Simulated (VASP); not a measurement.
# BiBr3 (P6/mmm) in VASP: further runs

BiBr3 is run at these levels: PBE; tasks: relaxation of cell and atoms, single point.

All numbers are computed with VASP 6.6.1; they aren't measurements. Logs are shortened: lines on timing, memory, paths and dates and some standing lists are left out, and cuts for length are marked.

### Step 1. The cell of the first run

Symmetry: P6/mmm, No. 191, hexagonal system. Conventional cell: a = 6.283 Å, b = 6.283 Å, c = 3.802 Å, α = 90.00°, β = 90.00°, γ = 120.00°. Bi (site symmetry 6/mmm) has 6 Br at 3.14 Å and 2 Bi at 3.80 Å within 4.1 Å. Within 4.1 Å of Br (site symmetry mmm) lie 6 Br at 3.14 to 3.80 Å and 2 Bi at 3.14 Å.

The cell was generated, and may not be a known phase.

### Step 2. Relaxation of cell and atoms, PBE

Input file INCAR:

```
SYSTEM = BiBr3
PREC     = Accurate       ! precision mode
ENCUT    = 500            ! plane-wave cutoff, eV
EDIFF    = 1E-7           ! SCF threshold, eV
ISMEAR   = 0              ! smearing method
SIGMA    = 0.1            ! smearing width, eV
LREAL    = .False.        ! projectors in reciprocal space
LASPH    = .True.         ! aspherical terms in the spheres
NELM     = 120            ! most SCF steps
ALGO     = Normal         ! electronic algorithm
ISIF     = 3              ! what is computed and relaxed
LWAVE    = .False.        ! write WAVECAR
LCHARG   = .False.        ! write CHGCAR
GGA      = PE             ! functional
IBRION   = 2              ! ionic algorithm
NSW      = 90             ! ionic steps
EDIFFG   = -0.04          ! ionic threshold
GGA_COMPAT= .False.      
NELMIN   = 4
```

Input file KPOINTS:

```
regular mesh
0
Gamma
  3 3 4
  0 0 0
```

Input file POSCAR:

```
BiBr3
1.0
    6.2825368503      0.0000000000      0.0000000000
   -3.1412684251      5.4408365126      0.0000000000
    0.0000000000      0.0000000000      3.8021342988
Bi Br
1 3
Direct
    0.0000000000      0.0000000000      0.5000000000
    0.5000000000      0.0000000000      0.5000000000
    0.0000000000      0.5000000000      0.5000000000
    0.5000000000      0.5000000000      0.5000000000
```

Potentials or basis: VASP PAW PBE potentials, release 64 (Bi_d, Br).

Launch:

```bash
> cat potpaw_PBE.64/Bi_d/POTCAR potpaw_PBE.64/Br/POTCAR > POTCAR
> mpirun -np 1 vasp_std > vasp.out
```

OUTCAR:

```text
SYSTEM = BiBr3
   PREC = Accurate
   ENCUT = 500
   EDIFF = 1E-7
   ISMEAR = 0
   LREAL = .False.
   LASPH = .True.
   NELM = 120
   ISIF = 3
   GGA = PE
   IBRION = 2
   NSW = 90
   EDIFFG = -0.04
   NELMIN = 4

 ion  position               nearest neighbor table
   1  0.000  0.000  0.500-   3 3.14   3 3.14   2 3.14   2 3.14   4 3.14   4 3.14
   2  0.500  0.000  0.500-   1 3.14   1 3.14
   3  0.000  0.500  0.500-   1 3.14   1 3.14
   4  0.500  0.500  0.500-   1 3.14   1 3.14

  LATTYP: Found a hexagonal cell.
 ALAT       =     6.2825368503
 C/A-ratio  =     0.6051909268

  Lattice vectors:

 A1 = (   6.2825368503,   0.0000000000,   0.0000000000)
 A2 = (  -3.1412684251,   5.4408365126,   0.0000000000)
 A3 = (   0.0000000000,   0.0000000000,   3.8021342988)

Analysis of symmetry for initial positions (statically):
=====================================================================
 Subroutine PRICEL returns:
 Original cell was already a primitive cell.

 Routine SETGRP: Setting up the symmetry group for a
 hexagonal supercell.

 Subroutine GETGRP returns: Found 24 space group operations
 (whereof 24 operations were pure point group operations)
 out of a pool of 24 trial point group operations.

The static configuration has the point symmetry D_6h.

Analysis of symmetry for dynamics (positions and initial velocities):
=====================================================================
 Subroutine PRICEL returns:
 Original cell was already a primitive cell.

 Routine SETGRP: Setting up the symmetry group for a
 hexagonal supercell.

 Subroutine GETGRP returns: Found 24 space group operations
 (whereof 24 operations were pure point group operations)
 out of a pool of 24 trial point group operations.

The dynamic configuration has the point symmetry D_6h.

 Subroutine INISYM returns: Found 24 space group operations
 (whereof 24 operations are pure point group operations),
 and found     1 'primitive' translations

----------------------------------------------------------------------------------------

                                     Primitive cell

  volume of cell :     129.9655

  direct lattice vectors                    reciprocal lattice vectors
     6.282536850  0.000000000  0.000000000     0.159171370  0.091897634  0.000000000
    -3.141268425  5.440836513  0.000000000     0.000000000  0.183795267  0.000000000
     0.000000000  0.000000000  3.802134299     0.000000000  0.000000000  0.263010173

  length of vectors
     6.282536850  6.282536850  3.802134299     0.183795267  0.183795267  0.263010173

  position of ions in fractional coordinates (direct lattice)
     0.000000000  0.000000000  0.500000000
     0.500000000  0.000000000  0.500000000
     1.000000000  0.500000000  0.500000000
     0.500000000  0.500000000  0.500000000

  ion indices of the primitive-cell ions
   primitive index   ion index
                 1           1
                 2           2
                 3           3
                 4           4

----------------------------------------------------------------------------------------

 KPOINTS: regular mesh

Automatic generation of k-mesh.
 Grid dimensions read from file:
 generate k-points for:    3    3    4

 Generating k-lattice:

  Cartesian coordinates                     Fractional coordinates (reciprocal lattice)
     0.053057123  0.030632545  0.000000000     0.333333333 -0.000000000  0.000000000
     0.000000000  0.061265089  0.000000000     0.000000000  0.333333333  0.000000000
     0.000000000  0.000000000  0.065752543     0.000000000  0.000000000  0.250000000

  Length of vectors
     0.061265089  0.061265089  0.065752543

  Shift w.r.t. Gamma in fractional coordinates (k-lattice)
     0.000000000  0.000000000  0.000000000

 Subroutine IBZKPT returns following result:
 ===========================================

 Found      9 irreducible k-points:

 Following reciprocal coordinates:
            Coordinates               Weight
  0.000000  0.000000  0.000000      1.000000
  0.333333 -0.000000  0.000000      6.000000
  0.333333  0.333333  0.000000      2.000000
  0.000000  0.000000  0.250000      2.000000
  0.333333 -0.000000  0.250000     12.000000
  0.333333  0.333333  0.250000      4.000000
  0.000000  0.000000  0.500000      1.000000
  0.333333 -0.000000  0.500000      6.000000
  0.333333  0.333333  0.500000      2.000000
   k-points           NKPTS =      9   k-points in BZ     NKDIM =      9   number of bands    NBANDS=     22
   number of dos      NEDOS =    301   number of ions     NIONS =      4
   total plane-waves  NPLWV =  64512
   dimension x,y,z NGX =    48 NGY =   48 NGZ =   28
   dimension x,y,z NGXF=    96 NGYF=   96 NGZF=   56
   ions per type =               1   3
   NGX,Y,Z   is equivalent  to a cutoff of  12.70, 12.70, 12.24 a.u.
   NGXF,Y,Z  is equivalent  to a cutoff of  25.40, 25.40, 24.49 a.u.
 SYSTEM =  BiBr3
   PREC   = accura    normal or accurate (medium, high low for compatibility)
   ISTART =      0    job   : 0-new  1-cont  2-samecut
   ICHARG =      2    charge: 1-file 2-atom 10-const
   ISPIN  =      1    spin polarized calculation?
   LNONCOLLINEAR =      F non collinear calculations
   LSORBIT =      F    spin-orbit coupling
   LASPH  =      T    aspherical Exc in radial PAW
   ENCUT  =  500.0 eV  36.75 Ry    6.06 a.u.  11.45 11.45  6.93*2*pi/ulx,y,z
   NELM   =    120;   NELMIN=  4; NELMDL= -5     # of ELM steps
   EDIFF  = 0.1E-06   stopping-criterion for ELM
   LREAL  =      F    real-space projection
   EDIFFG = -.4E-01   stopping-criterion for IOM
   NSW    =     90    number of steps for IOM
   IBRION =      2    ionic relax: 0-MD 1-quasi-New 2-CG
   NFREE  =      1    steps in history (QN), initial steepest desc. (CG)
   ISIF   =      3    stress and relaxation
   ISYM   =      2    0-nonsym 1-usesym 2-fastsym
   POTIM  = 0.5000    time-step for ionic-motion
   TEBEG  =    0.0;   TEEND  =   0.0 temperature during run
   PSTRESS=    0.0 pullay stress
   NELECT =      36.0000    total number of electrons
   NUPDOWN=      -1.0000    fix difference up-down
   EMIN   =  10.00;   EMAX   =-10.00  energy-range for DOS
   EFERMI =   0.00;   METHOD = LEGACY
   ISMEAR =     0;   SIGMA  =   0.10  broadening in eV -4-tet -1-fermi 0-gaus
   EFERMI_NEDOS =   21; number of points for ismear=-14 and -15
   IALGO  =     38    algorithm
   IMIX   =      4    mixing-type and parameters
     AMIX     =   0.40;   BMIX     =  1.00
     AMIX_MAG =   1.60;   BMIX_MAG =  1.00
  volume/ion in A,a.u.               =      32.49       219.26
  Fermi-wavevector in a.u.,A,eV,Ry     =   1.067168  2.016656 15.494972  1.138848
  Thomas-Fermi vector in A             =   2.202776
   LORBIT       =      0    0 simple, 1 ext, 2 COOP (PROOUT), +10 PAW based schemes
   GGA     = PE    functional components
   LHFCALC =     F    Hartree Fock is set to
   AEXX    =    0.0000 exact exchange contribution
   IVDW    =     0    specifies the selected vdW correction
   LEPSILON=     F    determine dielectric tensor
   LRPA    =     F    only Hartree local field effects (RPA)
 conjugate gradient relaxation of ions
 non-spin polarized calculation
 Gauss-broadening in eV      SIGMA  =   0.10
  energy-cutoff  :      500.00
  volume of cell :      129.97
 maximum number of plane-waves:      3320
 NGX is ok and might be reduce to    48
   NGX = 23   NGY = 23   NGZ = 13

--------------------------------------- Ionic step        1  -------------------------------------------

 number of electron      36.0000004 magnetization

 Free energy of the ion-electron system (eV)
  ---------------------------------------------------
  ext. energy  EPLUGINS =         0.00000000
  ---------------------------------------------------
  free energy    TOTEN  =        -8.63451327 eV

  energy without entropy =       -8.57952823  energy(sigma->0) =       -8.60702075

------------------------ aborting loop because EDIFF is reached ----------------------------------------

  FORCE on cell =-STRESS in cart. coord.  units (eV):
  Direction    XX          YY          ZZ          XY          YZ          ZX
  --------------------------------------------------------------------------------------
  -------------------------------------------------------------------------------------
  Total       -0.5490663     -0.5490663      0.5009634     -0.0000000      0.0000000      0.0000000
  in kB       -6.7687296     -6.7687296      6.1757319     -0.0000000      0.0000000      0.0000000
  external PRESSURE =      -2.4539091 kB  Pullay stress =       0.0000000 kB

 VOLUME and BASIS-vectors are now :
 -----------------------------------------------------------------------------
  energy-cutoff  :      500.00
  volume of cell :      129.97
      direct lattice vectors                 reciprocal lattice vectors
     6.282536850  0.000000000  0.000000000     0.159171370  0.091897634  0.000000000
    -3.141268425  5.440836513  0.000000000     0.000000000  0.183795267  0.000000000
     0.000000000  0.000000000  3.802134299     0.000000000  0.000000000  0.263010173
[... 115 lines left out ...]
 POSITION                                       TOTAL-FORCE (eV/Angst)
 -----------------------------------------------------------------------------------
      6.24559     -0.00000      1.92106        -0.000000     -0.000000      0.000000
      0.00000      5.40884      1.92106         0.000000      0.000000      0.000000
     -1.56140      2.70442      1.92106         0.000000      0.000000      0.000000
      1.56140      2.70442      1.92106         0.000000      0.000000      0.000000
 -----------------------------------------------------------------------------------
    total drift:                                0.000000      0.000000     -0.000000

  FREE ENERGIE OF THE ION-ELECTRON SYSTEM (eV)
  ---------------------------------------------------
  free  energy   TOTEN  =        -8.6409980370 eV

  energy  without entropy=       -8.5855274215  energy(sigma->0) =       -8.61326273

--------------------------------------- Ionic step        5  -------------------------------------------

 number of electron      35.9999999 magnetization

 Free energy of the ion-electron system (eV)
  ---------------------------------------------------
  ext. energy  EPLUGINS =         0.00000000
  ---------------------------------------------------
  free energy    TOTEN  =        -8.64165109 eV

  energy without entropy =       -8.58541838  energy(sigma->0) =       -8.61353473

 E-fermi :   2.3304     XC(G=0):  -8.5242

 val. band max:        2.2953565633   @ k =   0.3333  -0.0000   0.2500
 cond. band min:       2.3445816006   @ k =   0.3333  -0.0000   0.2500
 fundamental gap:      0.0492250374
 Fermi energy:         2.3304140196

 k-point     1 :       0.0000    0.0000    0.0000
  band No.  band energies     occupation
      1     -21.2788      2.00000
      2     -21.2788      2.00000
      3     -21.0709      2.00000
      4     -21.0709      2.00000
      5     -21.0349      2.00000
      6     -13.2173      2.00000
[... 14 lines left out ...]
     21       5.5817      0.00000
     22       7.0906      0.00000
[... 220 lines left out ...]
 POSITION                                       TOTAL-FORCE (eV/Angst)
 -----------------------------------------------------------------------------------
      0.00000      0.00000      1.93690         0.000000      0.000000      0.000000
      3.12656     -0.00000      1.93690        -0.000000     -0.000000      0.000000
     -1.56328      2.70768      1.93690        -0.000000     -0.000000      0.000000
      1.56328      2.70768      1.93690         0.000000     -0.000000      0.000000
 -----------------------------------------------------------------------------------
    total drift:                                0.000000      0.000000     -0.000000

  FREE ENERGIE OF THE ION-ELECTRON SYSTEM (eV)
  ---------------------------------------------------
  free  energy   TOTEN  =        -8.6416510882 eV

  energy  without entropy=       -8.5854183787  energy(sigma->0) =       -8.61353473

 reached required accuracy - stopping structural energy minimisation
```

Wall time 2.4 min (1 thread of Intel Xeon (Emerald Rapids), shared host); peak memory 0.25 GiB.

What came out:

* Free energy: -8.6417 eV
* Relaxed volume: 32.79 Å³/atom
* Relaxed cell: a = 6.253 Å, b = 6.253 Å, c = 3.874 Å, α = 90.00°, β = 90.00°, γ = 120.00°
* Space group after relaxing (to 0.1 Å): P6/mmm (No. 191)
* Energy gained by relaxing: 1.8 meV/atom
* Ionic steps: 5
* Pressure after relaxing: 0.0 GPa
* Band gap on the k mesh: zero (bands 18 and 19 overlap by 0.75 eV)

Step by step:
| step | energy change (eV) | largest force (eV/Å) | pressure (GPa) | volume (Å³) |
| --- | --- | --- | --- | --- |
| 1 | 0.0000 | 0.0000 | -0.25 | 129.97 |
| 2 | -0.0052 | 0.0000 | 0.24 | 129.02 |
| 3 | -0.0052 | 0.0000 | 0.24 | 129.04 |
| 4 | -0.0065 | 0.0000 | 0.13 | 129.79 |
| 5 | -0.0071 | 0.0000 | -0.05 | 131.18 |

Final structure:
```
Bi Br
1.0
     6.25311    0.00000    0.00000
    -3.12656    5.41535    0.00000
     0.00000    0.00000    3.87380
Bi Br
1 3
Direct
  0.00000 0.00000 0.50000
  0.50000 0.00000 0.50000
  0.00000 0.50000 0.50000
  0.50000 0.50000 0.50000
```

Levels at points of the mesh, in eV from the Fermi level:
| k point | band 15 | band 16 | band 17 | band 18 | band 19 | band 20 | band 21 | band 22 |
| --- | --- | --- | --- | --- | --- | --- | --- | --- |
| (0.00, 0.00, 0.00) | -0.94 | -0.94 | 0.04 | 0.04 | 2.47 | 3.25 | 3.25 | 4.76 |
| (0.00, 0.00, 0.50) | -2.19 | -1.03 | -0.99 | 0.17 | 0.17 | 3.80 | 3.80 | 4.85 |

Caveat: the k points lie up to 0.41 Å⁻¹ apart in the final cell, too coarse for converged energies and pressures of a metal; spin-orbit coupling is left out, which moves the levels of the heavy elements; this functional lacks dispersion, which binds layers or chains, so the pressure and a relaxed spacing across them are unreliable.

### Step 3. Single point, PBE

This run uses another cell than the first one.

Input file INCAR:

```
SYSTEM = BiBr3
PREC = Accurate
ENCUT = 500
EDIFF = 1E-6
ISMEAR = 0
SIGMA = 0.1
LREAL = .False.
LASPH = .True.
NELM = 120
ALGO = Normal
ISIF = 2
LWAVE = .False.
LCHARG = .False.
GGA = PE
NBANDS = 26
GGA_COMPAT = .False.
```

Input file KPOINTS:

```
regular mesh
0
Gamma
  6 6 2
  0 0 0
```

Input file POSCAR:

```
BiBr3
1.0
    5.0296328600      0.0000000000      0.0000000000
   -2.5148164300      4.3557898300      0.0000000000
    0.0000000000      0.0000000000      7.5297646700
Bi Br
1 3
Direct
    0.0000000000      0.0000000000      0.5000000000
    0.5000000000      0.0000000000      0.5000000000
    0.0000000000      0.5000000000      0.5000000000
    0.5000000000      0.5000000000      0.5000000000
```

Potentials or basis: VASP PAW PBE potentials, release 64 (Bi_d, Br).

Launch:

```bash
> cat potpaw_PBE.64/Bi_d/POTCAR potpaw_PBE.64/Br/POTCAR > POTCAR
> mpirun -np 1 vasp_std > vasp.out
```

Wall time 79 s (1 thread of Intel Xeon (Emerald Rapids), shared host); peak memory 0.3 GiB.

The run converged. Its results:

```yaml
Free_energy: 1.3605 eV
Pressure: 35.3 GPa
Band_gap_on_the_k_mesh: zero (bands 18 and 19 overlap by 1.50 eV)
```

Stress tensor (GPa, compression positive):
```
53.03  0.00  0.00
 0.00 53.03  0.00
 0.00  0.00 -0.04
```

Levels at points of the mesh, in eV from the Fermi level:
| k point | band 15 | band 16 | band 17 | band 18 | band 19 | band 20 | band 21 | band 22 |
| --- | --- | --- | --- | --- | --- | --- | --- | --- |
| (0.00, 0.00, 0.00) | -3.31 | -1.13 | 0.88 | 1.40 | 1.40 | 1.65 | 4.33 | 4.91 |
| (0.50, 0.00, 0.00) | -4.86 | -3.41 | -1.88 | -0.55 | 0.46 | 1.38 | 3.51 | 3.68 |
| (0.00, 0.00, 0.50) | -3.31 | -1.13 | 0.77 | 1.40 | 1.40 | 2.71 | 3.40 | 4.30 |
| (0.50, 0.00, 0.50) | -4.86 | -3.41 | -1.88 | -0.58 | 0.46 | 1.38 | 4.40 | 4.84 |

Caveat: the k points lie up to 0.42 Å⁻¹ apart, too coarse for converged energies and pressures of a metal; spin-orbit coupling is left out, which moves the levels of the heavy elements.

[end of part 1 of 2]

The gap in the log of VASP goes by the Fermi energy; the results here count the filled bands.